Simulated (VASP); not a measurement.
VASP runs on HfO2 (space group Fm-3m) share one base input (LDA (Ceperley-Alder, Perdew-Zunger), plane waves, VASP's LDA PAW potentials (set 64)) and change the settings named in each case.

**POSCAR**
```
HfO2
1
    0.0000000000     2.5563370000     2.5563370000
    2.5563370000     0.0000000000     2.5563370000
    2.5563370000     2.5563370000     0.0000000000
Hf O
1 2
Direct
  0.0000000000   0.0000000000   0.0000000000
  0.7500000000   0.7500000000   0.7500000000
  0.2500000000   0.2500000000   0.2500000000
```

INCAR:
```
! general
SYSTEM   =  HfO2
PREC     =  Accurate
ENCUT    =  400
LREAL    =  .FALSE.
LASPH    =  .TRUE.

! electronic loop
EDIFF    =  1E-6
NELM     =  100
ALGO     =  Normal
LMAXMIX  =  6

! smearing
ISMEAR   =  -1
SIGMA    =  0.02

! ions
ISIF     =  2

! output
LWAVE    =  .FALSE.
LCHARG   =  .FALSE.
```

KPOINTS:
```
Automatic
0
gamma
  6 6 6
0 0 0
```

POTCAR, in this order: Hf_pv O (LDA.64 set). Program: vasp_std.

```json
[
 {"change": "base run", "E (eV/atom)": "-10.9843", "P (GPa)": "-24.87", "gap on the mesh (eV)": "3.53", "−TS (eV)": "0.0000"},
 {"change": "EDIFF = 1E-09, ENCUT = 560, KPOINTS 9×9×9 Γ-centred mesh", "E (eV/atom)": "-10.9726", "P (GPa)": "-19.13", "gap on the mesh (eV)": "3.64", "−TS (eV)": "0.0000"},
 {"change": "EDIFF = 1E-04, ENCUT = 280, SIGMA = 0.5, KPOINTS 4×4×4 Γ-centred mesh shifted by (0.5, 0.5, 0.5)", "E (eV/atom)": "-11.0820", "P (GPa)": "-80.02", "gap on the mesh (eV)": "4.34", "−TS (eV)": "-0.1112"},
 {"change": "EDIFF = 1E-04, ENCUT = 320, SIGMA = 0.136", "E (eV/atom)": "-11.0432", "P (GPa)": "-50.54", "gap on the mesh (eV)": "3.62", "−TS (eV)": "0.0000"},
 {"change": "EDIFF = 1E-03, ENCUT = 320, KPOINTS 2×2×2 Γ-centred mesh shifted by (0.5, 0.5, 0.5)", "E (eV/atom)": "___", "P (GPa)": "___", "gap on the mesh (eV)": "___", "−TS (eV)": "___"},
 {"change": "ENCUT = 200, KPOINTS 2×2×2 Γ-centred mesh", "E (eV/atom)": "-11.3400", "P (GPa)": "-193.28", "gap on the mesh (eV)": "3.21", "−TS (eV)": "0.0000"},
 {"change": "AEXX = 0.2, AGGAC = 0.81, AGGAX = 0.72, ALDAC = 0.19, GGA = B3, HFRCUT = -1, ISYM = 3, LHFCALC = .TRUE., PRECFOCK = Fast, KPOINTS 4×4×4 Γ-centred mesh, POTCAR Hf_pv O (PBE.64 set)", "E (eV/atom)": "-11.9102", "P (GPa)": "-11.86", "gap on the mesh (eV)": "5.63", "−TS (eV)": "0.0000"},
 {"change": "AEXX = 0.25, GGA = PE, HFSCREEN = 0.2, ISYM = 3, LHFCALC = .TRUE., PRECFOCK = Fast, KPOINTS 3×3×3 Γ-centred mesh, POTCAR Hf_pv O (PBE.64 set)", "E (eV/atom)": "-12.1129", "P (GPa)": "-18.64", "gap on the mesh (eV)": "6.10", "−TS (eV)": "0.0000"}
]
```

Q: Fill in the missing entries.

A: 
- EDIFF = 1E-03, ENCUT = 320, KPOINTS 2×2×2 Γ-centred mesh shifted by (0.5, 0.5, 0.5), E (eV/atom): -11.0542
- EDIFF = 1E-03, ENCUT = 320, KPOINTS 2×2×2 Γ-centred mesh shifted by (0.5, 0.5, 0.5), P (GPa): -51.77
- EDIFF = 1E-03, ENCUT = 320, KPOINTS 2×2×2 Γ-centred mesh shifted by (0.5, 0.5, 0.5), gap on the mesh (eV): 5.52
- EDIFF = 1E-03, ENCUT = 320, KPOINTS 2×2×2 Γ-centred mesh shifted by (0.5, 0.5, 0.5), −TS (eV): 0.0000

Energies of different potentials or functionals have different zeros. The odd and the half-shifted meshes miss the X point, where cubic HfO2 has its band edges, so their gaps come out too wide. The gaps of the two hybrids, run on 4×4×4 and 3×3×3 meshes, therefore don't rank the functionals.

The structure comes from a computed database's HfO2 entry; how it stands against other phases isn't given here. The cell was not relaxed at this level.
